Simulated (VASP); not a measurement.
Output of a VASP run:

**OUTCAR**
```
 ion  position               nearest neighbor table
   1  0.000  0.000  0.000-   2 2.55   3 2.55   3 2.55   2 2.55   3 2.55   2 2.55
   2  0.333  0.667  0.200-   1 2.55   1 2.55   1 2.55
   3  0.667  0.333  0.800-   1 2.55   1 2.55   1 2.55
  LATTYP: Found a hexagonal cell.
 ALAT       =     3.6403406783
 C/A-ratio  =     1.9831656496
 Subroutine PRICEL returns:
 Original cell was already a primitive cell.
 Subroutine GETGRP returns: Found 12 space group operations
The static configuration has the point symmetry D_3d.
The dynamic configuration has the point symmetry D_3d.
 Subroutine INISYM returns: Found 12 space group operations
 Subroutine IBZKPT returns following result:
 Found     35 irreducible k-points:

 Following reciprocal coordinates:
            Coordinates               Weight
  0.000000  0.000000  0.000000      1.000000
  0.125000 -0.000000  0.000000      6.000000
  0.250000 -0.000000  0.000000      6.000000
  0.375000 -0.000000  0.000000      6.000000
  0.500000 -0.000000  0.000000      3.000000
  0.125000  0.125000  0.000000      6.000000
  0.250000  0.125000  0.000000     12.000000
  0.375000  0.125000  0.000000     12.000000
  0.250000  0.250000  0.000000      6.000000
  0.375000  0.250000  0.000000      6.000000
  0.000000  0.000000  0.250000      2.000000
  0.125000 -0.000000  0.250000      6.000000
 -0.000000  0.125000  0.250000      6.000000
  0.250000 -0.000000  0.250000      6.000000
 -0.000000  0.250000  0.250000      6.000000
  0.375000 -0.000000  0.250000      6.000000
 -0.000000  0.375000  0.250000      6.000000
  0.500000 -0.000000  0.250000      6.000000
  0.125000  0.125000  0.250000     12.000000
  0.250000  0.125000  0.250000     12.000000
 -0.125000  0.375000  0.250000     12.000000
  0.375000  0.125000  0.250000     12.000000
 -0.125000  0.500000  0.250000     12.000000
  0.250000  0.250000  0.250000     12.000000
  0.375000  0.250000  0.250000     12.000000
  0.000000  0.000000  0.500000      1.000000
  0.125000 -0.000000  0.500000      6.000000
  0.250000 -0.000000  0.500000      6.000000
  0.375000 -0.000000  0.500000      6.000000
  0.500000 -0.000000  0.500000      3.000000
  0.125000  0.125000  0.500000      6.000000
  0.250000  0.125000  0.500000     12.000000
  0.375000  0.125000  0.500000     12.000000
  0.250000  0.250000  0.500000      6.000000
  0.375000  0.250000  0.500000      6.000000
   k-points           NKPTS =     35   k-points in BZ     NKDIM =     35   number of bands    NBANDS=     16
   number of dos      NEDOS =    601   number of ions     NIONS =      3
   total plane-waves  NPLWV =  42336
   dimension x,y,z NGX =    28 NGY =   28 NGZ =   54
   dimension x,y,z NGXF=    56 NGYF=   56 NGZF=  108
   ions per type =               1   2
   PREC   = accura    normal or accurate (medium, high low for compatibility)
   ISTART =      0    job   : 0-new  1-cont  2-samecut
   ICHARG =      2    charge: 1-file 2-atom 10-const
   ISPIN  =      1    spin polarized calculation?
   LNONCOLLINEAR =      F non collinear calculations
   LSORBIT =      F    spin-orbit coupling
   INIWAV =      1    electr: 0-lowe 1-rand  2-diag
   ENCUT  =  520.0 eV  38.22 Ry    6.18 a.u.   6.77  6.77 13.42*2*pi/ulx,y,z
   NELM   =    100;   NELMIN=  2; NELMDL= -5     # of ELM steps
   EDIFF  = 0.1E-06   stopping-criterion for ELM
   LREAL  =      F    real-space projection
   NLSPLINE    = F    spline interpolate recip. space projectors
   LMAXMIX     =    4 max onsite mixed and CHGCAR
   VOSKOWN=      0    Vosko Wilk Nusair interpolation
   EDIFFG = 0.1E-05   stopping-criterion for IOM
   NSW    =      0    number of steps for IOM
   NBLOCK =      1;   KBLOCK =      1    inner block; outer block
   IBRION =     -1    ionic relax: 0-MD 1-quasi-New 2-CG
   NFREE  =      0    steps in history (QN), initial steepest desc. (CG)
   ISIF   =      2    stress and relaxation
   ISYM   =      2    0-nonsym 1-usesym 2-fastsym
...
```

**OSZICAR**
```
       N       E                     dE             d eps       ncg     rms          rms(c)
DAV:   1     0.186141029365E+03    0.18614E+03   -0.11720E+04  1120   0.135E+03
DAV:   2    -0.122978286242E+02   -0.19844E+03   -0.19681E+03  1464   0.310E+02
DAV:   3    -0.235372967490E+02   -0.11239E+02   -0.11219E+02  2064   0.716E+01
DAV:   4    -0.238038553226E+02   -0.26656E+00   -0.26652E+00  1528   0.966E+00
DAV:   5    -0.238118868884E+02   -0.80316E-02   -0.80313E-02  1880   0.137E+00    0.176E+01
DAV:   6    -0.219207418969E+02    0.18911E+01   -0.75619E+00  1312   0.158E+01    0.847E+00
DAV:   7    -0.218394492670E+02    0.81293E-01   -0.67027E-01  1784   0.489E+00    0.333E+00
DAV:   8    -0.218395256721E+02   -0.76405E-04   -0.75803E-02  1488   0.190E+00    0.684E-01
DAV:   9    -0.218400951206E+02   -0.56945E-03   -0.79975E-03  1664   0.682E-01    0.397E-01
DAV:  10    -0.218405599731E+02   -0.46485E-03   -0.23741E-03  1368   0.358E-01    0.157E-01
DAV:  11    -0.218406357473E+02   -0.75774E-04   -0.20066E-04  1648   0.107E-01    0.510E-02
DAV:  12    -0.218407960289E+02   -0.16028E-03   -0.28650E-04  1256   0.103E-01    0.387E-02
DAV:  13    -0.218407948622E+02    0.11668E-05   -0.42873E-06  1704   0.134E-02    0.248E-02
DAV:  14    -0.218408013642E+02   -0.65021E-05   -0.11105E-05  1552   0.187E-02    0.726E-03
DAV:  15    -0.218408014633E+02   -0.99109E-07   -0.32125E-06  1376   0.101E-02    0.117E-03
DAV:  16    -0.218408015309E+02   -0.67533E-07   -0.20970E-07  1368   0.274E-03
   1 F= -.21840802E+02 E0= -.21840802E+02  d E =0.000000E+00
```

File OUTCAR:
```
------------------------ aborting loop because EDIFF is reached ----------------------------------------
  FORCE on cell =-STRESS in cart. coord.  units (eV):
  Direction    XX          YY          ZZ          XY          YZ          ZX
  --------------------------------------------------------------------------------------
  Total        0.0016751      0.0016751      0.0585305     -0.0000000      0.0000000     -0.0000000
  in kB        0.0323922      0.0323922      1.1318201     -0.0000000      0.0000000     -0.0000000
  external PRESSURE =       0.3988682 kB  Pullay stress =       0.0000000 kB
  volume of cell :       82.85
      direct lattice vectors                 reciprocal lattice vectors
     1.820170330 -3.152627511  0.000000000     0.274699566 -0.158597867  0.000000000
     1.820170330  3.152627511  0.000000000     0.274699566  0.158597867  0.000000000
     0.000000000  0.000000000  7.219398586     0.000000000  0.000000000  0.138515693
 POSITION                                       TOTAL-FORCE (eV/Angst)
 -----------------------------------------------------------------------------------
      0.00000      0.00000      0.00000         0.000000      0.000000     -0.000000
      1.82017      1.05088      1.44376        -0.000000      0.000000      0.006050
      1.82017     -1.05088      5.77564         0.000000     -0.000000     -0.006050
 -----------------------------------------------------------------------------------
    total drift:                                0.000000      0.000000      0.000000
  FREE ENERGIE OF THE ION-ELECTRON SYSTEM (eV)
  ---------------------------------------------------
  free  energy   TOTEN  =       -21.8408015309 eV

  energy  without entropy=      -21.8408015309  energy(sigma->0) =      -21.84080153

 total charge

# of ion       s       p       d       tot
------------------------------------------
    1        2.177   6.026   1.469   9.673
    2        1.337   2.405   0.000   3.741
    3        1.337   2.405   0.000   3.741
--------------------------------------------------
tot          4.851  10.835   1.469  17.155

 Electric field gradients after diagonalization (V/A^2)
 (convention: |V_zz| > |V_xx| > |V_yy|)
----------------------------------------------------------------------
 ion       V_xx      V_yy      V_zz     asymmetry (V_yy - V_xx)/ V_zz
----------------------------------------------------------------------
   1       6.234     6.234   -12.469       0.000
   2       1.287     1.286    -2.573       0.000
   3       1.287     1.286    -2.573       0.000
```
(Selected blocks of OUTCAR.)

POSCAR:
```
ZrS2
1
    1.8201703297    -3.1526275113     0.0000000000
    1.8201703297     3.1526275113     0.0000000000
    0.0000000000     0.0000000000     7.2193985860
Zr S
1 2
Direct
  0.0000000000   0.0000000000   0.0000000000
  0.3333330000   0.6666670000   0.1999832652
  0.6666670000   0.3333330000   0.8000167348
```

**Question.** Reconstruct the remaining input files.

**Answer.** One answer among several that fit: the input of the run itself, AM05 GGA, plane waves, VASP's PBE PAW potentials (set 64).

File KPOINTS:
```
Automatic
0
Gamma
 8 8 4
```

### INCAR
```
LMAXMIX = 4
LORBIT = 11   ! lm-projected
PREC = Accurate
LASPH = .TRUE.
LCHARG = .TRUE.
NEDOS = 601   ! DOS grid
ENCUT = 520
EDIFF = 1E-7   ! SCF stop (eV)
NELM = 100
GGA = AM
LEFG = .TRUE.
LREAL = .FALSE.   ! projection in real space or not
ISIF = 2
ALGO = Normal   ! blocked Davidson
LWAVE = .FALSE.
ISMEAR = -5
SYSTEM = ZrS2
```

POTCAR, in this order: Zr_sv S (PBE.64 set). Program: vasp_std.

Without a dispersion term in the relaxation, distances and binding between the weakly bound layers, chains or molecules are unreliable, and so is what depends on them.

The compound is ZrS2 in the 1T layered structure. It was relaxed first, which changed the volume by +23 %.
